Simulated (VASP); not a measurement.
Output of a VASP run:

### OSZICAR
```
       N       E                     dE             d eps       ncg     rms          rms(c)
DAV:   1    -0.590339380582E+01   -0.59034E+01   -0.43012E-01   421   0.858E+00    0.242E+00
DAV:   2    -0.590801382373E+01   -0.46200E-02   -0.45213E-02   456   0.270E+00    0.131E+00
DAV:   3    -0.590646501513E+01    0.15488E-02   -0.49815E-03   476   0.911E-01    0.776E-01
DAV:   4    -0.590618284959E+01    0.28217E-03   -0.65740E-04   461   0.260E-01    0.462E-01
DAV:   5    -0.590612471691E+01    0.58133E-04   -0.96825E-05   451   0.878E-02    0.277E-01
DAV:   6    -0.590610936117E+01    0.15356E-04   -0.16711E-05   451   0.387E-02    0.165E-01
DAV:   7    -0.590610337812E+01    0.59830E-05   -0.33844E-06   436   0.184E-02    0.984E-02
DAV:   8    -0.590610170279E+01    0.16753E-05   -0.17309E-06   423   0.117E-02    0.594E-02
DAV:   9    -0.590610148788E+01    0.21490E-06   -0.56005E-07   283   0.674E-03
   1 F= -.59061015E+01 E0= -.59061015E+01  d E =-.433376E-09
```

OUTCAR:
```
------------------------ aborting loop because EDIFF is reached ----------------------------------------
  FORCE on cell =-STRESS in cart. coord.  units (eV):
  Direction    XX          YY          ZZ          XY          YZ          ZX
  --------------------------------------------------------------------------------------
  Total       -0.0994103     -0.0994103     -0.0994103      0.0000000     -0.0000000      0.0000000
  in kB       -3.0398926     -3.0398926     -3.0398926      0.0000000     -0.0000000      0.0000000
  external PRESSURE =      -3.0398926 kB  Pullay stress =       0.0000000 kB
  volume of cell :       52.39
      direct lattice vectors                 reciprocal lattice vectors
     0.000000000  2.969964427  2.969964427    -0.168352185  0.168352185  0.168352185
     2.969964427  0.000000000  2.969964427     0.168352185 -0.168352185  0.168352185
     2.969964427  2.969964427  0.000000000     0.168352185  0.168352185 -0.168352185
  FREE ENERGIE OF THE ION-ELECTRON SYSTEM (eV)
  ---------------------------------------------------
  free  energy   TOTEN  =        -5.9061014879 eV

  energy  without entropy=       -5.9061014874  energy(sigma->0) =       -5.90610149

  exchange ACFDT corr.  =         0.00000000  see jH, gK, PRB 81, 115126
```
(Selected blocks of OUTCAR.)

### POSCAR
```
HgS
1
    0.0000000000     2.9699644269     2.9699644269
    2.9699644269     0.0000000000     2.9699644269
    2.9699644269     2.9699644269     0.0000000000
Hg S
1 1
Direct
  0.0000000000   0.0000000000   0.0000000000
  0.2500000000   0.2500000000   0.2500000000
```

Reconstruct the remaining input files.

This is not unique; one that fits is the input of the run itself, HSE06 screened hybrid, plane waves, VASP's PBE PAW potentials (set 64).

File KPOINTS:
```
kpoints
0
G
  6 6 6
0 0 0
```

**INCAR**
```
# general
SYSTEM  =HgS
PREC    =Accurate
ENCUT   =520
LREAL   =F
LASPH   =T
ISYM    =3

# electronic loop
EDIFF   =1E-6
NELM    =60
ALGO    =Normal
LMAXMIX =6

# smearing
ISMEAR  =0
SIGMA   =0.05

# functional
GGA     =PE
LHFCALC =T
AEXX    =0.25
HFSCREEN=0.2
PRECFOCK=Fast

# ions
ISIF    =2

# output
LWAVE   =F
LCHARG  =F
```

POTCAR, in this order: Hg S (PBE.64 set). Program: vasp_std. Read from the step before: WAVECAR.

The compound is HgS in the zinc blende structure, metacinnabar; cinnabar is the stable form. This cell is one point of a volume scan, at 0.97 of the reference volume. The cell's shape comes from a PBE relaxation.
